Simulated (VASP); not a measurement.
# IrRu (P4/mmm) in VASP: further runs

Aim: see how the results for IrRu move with the level of theory and the settings. Levels: B3LYP, HSE06. Tasks: single point.

All numbers are computed with VASP 6.6.1; they aren't measurements. Logs are shortened: lines on timing, memory, paths and dates and some standing lists are left out, and cuts for length are marked.

## (1) The cell of the first run

The structure is tetragonal, space group P4/mmm (No. 123). The conventional cell has a = 2.758 Å, b = 2.758 Å, c = 3.900 Å, α = 90.00°, β = 90.00°, γ = 90.00°. Within 3.6 Å of Ru (site symmetry 4/mmm) lie 8 Ir at 2.76 Å and 4 Ru at 2.76 Å. Ir (site symmetry 4/mmm) has 8 Ru at 2.76 Å and 4 Ir at 2.76 Å within 3.6 Å.

## (2) Single point, B3LYP

POSCAR reads:

```
IrRu
1.0
    2.7576862800      0.0000000000      0.0000000000
    0.0000000000      2.7576862800      0.0000000000
    0.0000000000      0.0000000000      3.8997364100
Ru Ir
1 1
Direct
    0.0000000000      0.0000000000      0.0000000000
    0.5000000000      0.5000000000      0.5000000000
```

INCAR.step1 reads:

```
SYSTEM = IrRu
PREC = Accurate
ENCUT = 400
EDIFF = 1E-5
ISMEAR = -1
SIGMA = 0.05
LREAL = .FALSE.
LASPH = .TRUE.
NELM = 120
ALGO = Normal
ISIF = 2
LWAVE = .TRUE.
LCHARG = .FALSE.
NBANDS = 18
GGA = PE
GGA_COMPAT = .FALSE.
```

INCAR.step2 reads:

```
SYSTEM = IrRu
PREC = Accurate
ENCUT = 400
EDIFF = 1E-6
ISMEAR = -1
SIGMA = 0.05
LREAL = .FALSE.
LASPH = .TRUE.
NELM = 120
ALGO = Normal
ISIF = 2
LWAVE = .FALSE.
LCHARG = .FALSE.
GGA = B3
LHFCALC = .TRUE.
AEXX = 0.2
AGGAX = 0.72
AGGAC = 0.81
ALDAC = 0.19
PRECFOCK = Normal
NBANDS = 18
ISTART = 1
GGA_COMPAT = .FALSE.
```

KPOINTS reads:

```
regular mesh
0
G
  5 5 4
  0 0 0
```

Potentials or basis: VASP PAW PBE potentials, release 64 (Ru_pv, Ir).

Command:

```
cat potpaw_PBE.64/Ru_pv/POTCAR potpaw_PBE.64/Ir/POTCAR > POTCAR
cp INCAR.step1 INCAR
mpirun -np 1 vasp_std > vasp.out
cp INCAR.step2 INCAR
mpirun -np 1 vasp_std > vasp.out
```

OUTCAR:

```text
SYSTEM = IrRu
   PREC = Accurate
   ENCUT = 400
   EDIFF = 1E-6
   ISMEAR = -1
   LREAL = .FALSE.
   LASPH = .TRUE.
   NELM = 120
   ISIF = 2
   GGA = B3
   LHFCALC = .TRUE.
   AEXX = 0.2
   PRECFOCK = Normal
   ISTART = 1

 ion  position               nearest neighbor table
   1  0.000  0.000  0.000-   2 2.76   2 2.76   2 2.76   2 2.76   2 2.76   2 2.76   2 2.76   2 2.76

   2  0.500  0.500  0.500-   1 2.76   1 2.76   1 2.76   1 2.76   1 2.76   1 2.76   1 2.76   1 2.76

  LATTYP: Found a simple tetragonal cell.
 ALAT       =     2.7576862800
 C/A-ratio  =     1.4141334489

  Lattice vectors:

 A1 = (   2.7576862800,   0.0000000000,   0.0000000000)
 A2 = (   0.0000000000,   2.7576862800,   0.0000000000)
 A3 = (   0.0000000000,   0.0000000000,   3.8997364100)

Analysis of symmetry for initial positions (statically):
=====================================================================
 Subroutine PRICEL returns:
 Original cell was already a primitive cell.

 Routine SETGRP: Setting up the symmetry group for a
 simple tetragonal supercell.

 Subroutine GETGRP returns: Found 16 space group operations
 (whereof 16 operations were pure point group operations)
 out of a pool of 16 trial point group operations.

The static configuration has the point symmetry D_4h.

Analysis of symmetry for dynamics (positions and initial velocities):
=====================================================================
 Subroutine PRICEL returns:
 Original cell was already a primitive cell.

 Routine SETGRP: Setting up the symmetry group for a
 simple tetragonal supercell.

 Subroutine GETGRP returns: Found 16 space group operations
 (whereof 16 operations were pure point group operations)
 out of a pool of 16 trial point group operations.

The dynamic configuration has the point symmetry D_4h.

 Subroutine INISYM returns: Found 16 space group operations
 (whereof 16 operations are pure point group operations),
 and found     1 'primitive' translations

----------------------------------------------------------------------------------------

                                     Primitive cell

  volume of cell :      29.6568

  direct lattice vectors                    reciprocal lattice vectors
     2.757686280  0.000000000  0.000000000     0.362622829  0.000000000  0.000000000
     0.000000000  2.757686280  0.000000000     0.000000000  0.362622829  0.000000000
     0.000000000  0.000000000  3.899736410     0.000000000  0.000000000  0.256427588

  length of vectors
     2.757686280  2.757686280  3.899736410     0.362622829  0.362622829  0.256427588

  position of ions in fractional coordinates (direct lattice)
     0.000000000  0.000000000  0.000000000
     0.500000000  0.500000000  0.500000000

  ion indices of the primitive-cell ions
   primitive index   ion index
                 1           1
                 2           2

----------------------------------------------------------------------------------------

 KPOINTS: regular mesh

Automatic generation of k-mesh.
 Grid dimensions read from file:
 generate k-points for:    5    5    4

 Generating k-lattice:

  Cartesian coordinates                     Fractional coordinates (reciprocal lattice)
     0.072524566  0.000000000  0.000000000     0.200000000  0.000000000  0.000000000
     0.000000000  0.072524566  0.000000000     0.000000000  0.200000000  0.000000000
     0.000000000  0.000000000  0.064106897     0.000000000  0.000000000  0.250000000

  Length of vectors
     0.072524566  0.072524566  0.064106897

  Shift w.r.t. Gamma in fractional coordinates (k-lattice)
     0.000000000  0.000000000  0.000000000

 Subroutine IBZKPT returns following result:
 ===========================================

 Found     18 irreducible k-points:

 Following reciprocal coordinates:
            Coordinates               Weight
  0.000000  0.000000  0.000000      1.000000
  0.200000  0.000000  0.000000      4.000000
  0.400000  0.000000  0.000000      4.000000
  0.200000  0.200000  0.000000      4.000000
  0.400000  0.200000  0.000000      8.000000
  0.400000  0.400000  0.000000      4.000000
[... 10 lines left out ...]
  0.400000  0.200000  0.500000      8.000000
  0.400000  0.400000  0.500000      4.000000
   k-points           NKPTS =     18   k-points in BZ     NKDIM =    100   number of bands    NBANDS=     18
   number of dos      NEDOS =    301   number of ions     NIONS =      2
   total plane-waves  NPLWV =   9072
   dimension x,y,z NGX =    18 NGY =   18 NGZ =   28
   dimension x,y,z NGXF=    36 NGYF=   36 NGZF=   56
   ions per type =               1   1
   NGX,Y,Z   is equivalent  to a cutoff of  10.85, 10.85, 11.94 a.u.
   NGXF,Y,Z  is equivalent  to a cutoff of  21.70, 21.70, 23.87 a.u.
 SYSTEM =  IrRu
   PREC   = accura    normal or accurate (medium, high low for compatibility)
   ISTART =      1    job   : 0-new  1-cont  2-samecut
   ICHARG =      0    charge: 1-file 2-atom 10-const
   ISPIN  =      1    spin polarized calculation?
   LNONCOLLINEAR =      F non collinear calculations
   LSORBIT =      F    spin-orbit coupling
   LASPH  =      T    aspherical Exc in radial PAW
   ENCUT  =  400.0 eV  29.40 Ry    5.42 a.u.   4.50  4.50  6.36*2*pi/ulx,y,z
   NELM   =    120;   NELMIN=  2; NELMDL=  0     # of ELM steps
   EDIFF  = 0.1E-05   stopping-criterion for ELM
   LREAL  =      F    real-space projection
   EDIFFG = 0.1E-04   stopping-criterion for IOM
   NSW    =      0    number of steps for IOM
   IBRION =     -1    ionic relax: 0-MD 1-quasi-New 2-CG
   NFREE  =      0    steps in history (QN), initial steepest desc. (CG)
   ISIF   =      2    stress and relaxation
   ISYM   =      3    0-nonsym 1-usesym 2-fastsym
   POTIM  = 0.5000    time-step for ionic-motion
   TEBEG  =    0.0;   TEEND  =   0.0 temperature during run
   PSTRESS=    0.0 pullay stress
   NELECT =      23.0000    total number of electrons
   NUPDOWN=      -1.0000    fix difference up-down
   EMIN   =  10.00;   EMAX   =-10.00  energy-range for DOS
   EFERMI =   0.00;   METHOD = LEGACY
   ISMEAR =    -1;   SIGMA  =   0.05  broadening in eV -4-tet -1-fermi 0-gaus
   EFERMI_NEDOS =   21; number of points for ismear=-14 and -15
   IALGO  =     38    algorithm
   IMIX   =      1    mixing-type and parameters
     AMIX     =   0.40;   BMIX     =  1.00
     AMIX_MAG =   1.60;   BMIX_MAG =  1.00
  volume/ion in A,a.u.               =      14.83       100.07
  Fermi-wavevector in a.u.,A,eV,Ry     =   1.504097  2.842331 30.780558  2.262307
  Thomas-Fermi vector in A             =   2.615121
   LORBIT       =      0    0 simple, 1 ext, 2 COOP (PROOUT), +10 PAW based schemes
   GGA     = B3    functional components
   LHFCALC =     T    Hartree Fock is set to
   PRECFOCK=normal    Normal, Fast or Accurate (Low or Medium for compatibility)
   ENCUT4O =  -1.0   cutoff for four orbital integrals eV
   NKREDX  =     1    reduce k-point grid by
   NKREDY  =     1    reduce k-point grid by
   NKREDZ  =     1    reduce k-point grid by
   AEXX    =    0.2000 exact exchange contribution
   HFSCREEN=    0.0000 screening length (either q_TF or 0.3 A-1)
   HFSCREENC=   0.0000 screening length for correlation (either q_TF or 0.3 A-1)
   ENCUTFOCK=  -1.0 apply spherical cutoff to Coloumb kernel
   IVDW    =     0    specifies the selected vdW correction
   LEPSILON=     F    determine dielectric tensor
   LRPA    =     F    only Hartree local field effects (RPA)
 non-spin polarized calculation
  energy-cutoff  :      400.00
  volume of cell :       29.66
 maximum number of plane-waves:       580
 NGX is ok and might be reduce to    18
  NGX = 14; NGY = 14; NGZ = 20

 number of electron      23.0000005 magnetization

 Free energy of the ion-electron system (eV)
  ---------------------------------------------------
  ext. energy  EPLUGINS =         0.00000000
  ---------------------------------------------------
  free energy    TOTEN  =       -19.57862224 eV

  energy without entropy =      -19.57552728  energy(sigma->0) =      -19.57707476

 E-fermi :  10.3207     XC(G=0): -10.8252

 val. band max:       10.2224633870   @ k =   0.4000   0.0000   0.2500
 cond. band min:      10.8503921835   @ k =   0.4000   0.4000   0.2500
 fundamental gap:      0.6279287965
 Fermi energy:        10.3206685977

 k-point     1 :       0.0000    0.0000    0.0000
  band No.  band energies     occupation
      1     -35.2690      2.00000
      2     -34.8835      2.00000
      3     -34.8835      2.00000
      4       0.3607      2.00000
      5       2.9521      2.00000
      6       3.3597      2.00000
[... 10 lines left out ...]
     17      23.9765      0.00000
     18      24.2339      0.00000

 k-point     2 :       0.2000    0.0000    0.0000
  band No.  band energies     occupation
      1     -35.2530      2.00000
      2     -35.0583      2.00000
      3     -34.8688      2.00000
      4       1.4944      2.00000
      5       3.5920      2.00000
      6       4.2808      2.00000
[... 10 lines left out ...]
     17      23.6650      0.00000
     18      24.2344      0.00000

 k-point     3 :       0.4000    0.0000    0.0000
  band No.  band energies     occupation
      1     -35.3353      2.00000
      2     -35.2279      2.00000
      3     -34.8457      2.00000
      4       3.6966      2.00000
      5       4.9482      2.00000
      6       5.5245      2.00000
[... 10 lines left out ...]
     17      23.3143      0.00000
     18      24.2342      0.00000

 k-point     4 :       0.2000    0.2000    0.0000
  band No.  band energies     occupation
      1     -35.2363      2.00000
      2     -35.0467      2.00000
      3     -35.0358      2.00000
      4       2.4980      2.00000
      5       4.2352      2.00000
      6       4.9957      2.00000
[... 249 lines left out ...]
      4       4.0273      2.00000
      5       5.0179      2.00000
      6       5.3455      2.00000
[... 10 lines left out ...]
     17      24.3415      0.00000
     18      25.6110      0.00000

 k-point    17 :       0.4000    0.2000    0.5000
  band No.  band energies     occupation
      1     -35.3107      2.00000
      2     -35.2149      2.00000
      3     -35.0135      2.00000
      4       3.8998      2.00000
      5       4.1576      2.00000
      6       5.5452      2.00000
[... 10 lines left out ...]
     17      21.6445      0.00000
     18      24.2344      0.00000

 k-point    18 :       0.4000    0.4000    0.5000
  band No.  band energies     occupation
      1     -35.2838      2.00000
      2     -35.2819      2.00000
      3     -35.1874      2.00000
      4       4.3555      2.00000
      5       5.0342      2.00000
      6       5.5789      2.00000
[... 10 lines left out ...]
     17      22.0992      0.00000
     18      22.7131      0.00000

------------------------ aborting loop because EDIFF is reached ----------------------------------------

  FORCE on cell =-STRESS in cart. coord.  units (eV):
  Direction    XX          YY          ZZ          XY          YZ          ZX
  --------------------------------------------------------------------------------------
  -------------------------------------------------------------------------------------
  Total       -2.2427822     -2.2427822     -1.6718987      0.0000000      0.0000000      0.0000000
  in kB     -121.1637516   -121.1637516    -90.3224192      0.0000000      0.0000000      0.0000000
  external PRESSURE =    -110.8833075 kB  Pullay stress =       0.0000000 kB

 VOLUME and BASIS-vectors are now :
 -----------------------------------------------------------------------------
  energy-cutoff  :      400.00
  volume of cell :       29.66
      direct lattice vectors                 reciprocal lattice vectors
     2.757686280  0.000000000  0.000000000     0.362622829  0.000000000  0.000000000
     0.000000000  2.757686280  0.000000000     0.000000000  0.362622829  0.000000000
     0.000000000  0.000000000  3.899736410     0.000000000  0.000000000  0.256427588

 POSITION                                       TOTAL-FORCE (eV/Angst)
 -----------------------------------------------------------------------------------
      0.00000      0.00000      0.00000         0.000000      0.000000      0.000000
      1.37884      1.37884      1.94987         0.000000      0.000000      0.000000
 -----------------------------------------------------------------------------------
    total drift:                               -0.000000     -0.000000      0.000000

  FREE ENERGIE OF THE ION-ELECTRON SYSTEM (eV)
  ---------------------------------------------------
  free  energy   TOTEN  =       -19.5786222431 eV

  energy  without entropy=      -19.5755272785  energy(sigma->0) =      -19.57707476
```

Run time: 28 min. Hardware: 1 thread of Oxide Virtual Turin-like, shared host; peak memory 0.11 GiB.

Results:

```
Free energy            : -19.5786 eV
Pressure               : -11.1 GPa
Band gap on the k mesh : zero (an odd number of electrons rules out a gap without spin polarisation)
```

Caveat: the k points lie up to 0.46 Å⁻¹ apart, too coarse for converged energies and pressures of a metal; the PAW data sets were made with another functional, which shifts forces and pressure a little; spin-orbit coupling is left out, which moves the levels of the heavy elements.

## (3) Single point, HSE06

POSCAR is that of step 2.

INCAR.step1 reads:

```
SYSTEM = IrRu
ALGO     = Normal         ! electronic algorithm
EDIFF    = 1E-5           ! SCF threshold, eV
ENCUT    = 400            ! plane-wave cutoff, eV
GGA      = PE             ! functional
GGA_COMPAT= .False.      
ISIF     = 2              ! what is computed and relaxed
ISMEAR   = -1             ! smearing method
LASPH    = .True.         ! aspherical terms in the spheres
LREAL    = .False.        ! projectors in reciprocal space
LWAVE    = .True.         ! write WAVECAR
NBANDS   = 18             ! bands
NELM     = 120            ! most SCF steps
PREC     = Accurate       ! precision mode
SIGMA    = 0.05           ! smearing width, eV
```

INCAR.step2 reads:

```
SYSTEM = IrRu
ALGO     = Normal         ! electronic algorithm
EDIFF    = 1E-6           ! SCF threshold, eV
ENCUT    = 400            ! plane-wave cutoff, eV
GGA      = PE             ! functional
GGA_COMPAT= .False.      
HFSCREEN = 0.2079         ! screening, 1/A
ISIF     = 2              ! what is computed and relaxed
ISMEAR   = -1             ! smearing method
ISTART   = 1            
LASPH    = .True.         ! aspherical terms in the spheres
LCHARG   = .True.         ! write CHGCAR
LELF     = .True.         ! ELF
LHFCALC  = .True.         ! exact exchange
LREAL    = .False.        ! projectors in reciprocal space
LVHAR    = .True.       
LWAVE    = .False.        ! write WAVECAR
NBANDS   = 18             ! bands
NELM     = 120            ! most SCF steps
PREC     = Accurate       ! precision mode
PRECFOCK = Normal       
SIGMA    = 0.05           ! smearing width, eV
```

KPOINTS reads:

```
k-points
0
Gamma
  5 5 4
  0 0 0
```

Potentials or basis: VASP PAW PBE potentials, release 64 (Ru_pv, Ir).

Command:

```
cat potpaw_PBE.64/Ru_pv/POTCAR potpaw_PBE.64/Ir/POTCAR > POTCAR
cp INCAR.step1 INCAR
mpirun -np 1 vasp_std > vasp.out
cp INCAR.step2 INCAR
mpirun -np 1 vasp_std > vasp.out
```

It took 25 min on 1 thread of Oxide Virtual Turin-like, shared host; peak memory 0.21 GiB.

The run converged. Its results:

| Quantity | Value |
| --- | --- |
| Free energy | -20.9494 eV |
| Pressure | -26.2 GPa |
| Band gap on the k mesh | zero (an odd number of electrons rules out a gap without spin polarisation) |

Stress tensor (GPa, compression positive):
```
-27.33   0.00   0.00
  0.00 -27.33   0.00
  0.00   0.00 -23.85
```

Levels at points of the mesh, in eV from the Fermi level:
| k point | band 9 | band 10 | band 11 | band 12 | band 13 | band 14 |
| --- | --- | --- | --- | --- | --- | --- |
| (0.00, 0.00, 0.00) | -3.37 | -1.24 | -1.15 | 0.98 | 2.09 | 2.09 |
| (0.00, 0.00, 0.50) | -2.10 | -1.68 | -1.68 | -0.97 | -0.97 | -0.48 |

Caveat: the k points lie up to 0.46 Å⁻¹ apart, too coarse for converged energies and pressures of a metal; the PAW data sets were made with another functional, which shifts forces and pressure a little; spin-orbit coupling is left out, which moves the levels of the heavy elements.

The gap in the log of VASP goes by the Fermi energy; the results here count the filled bands.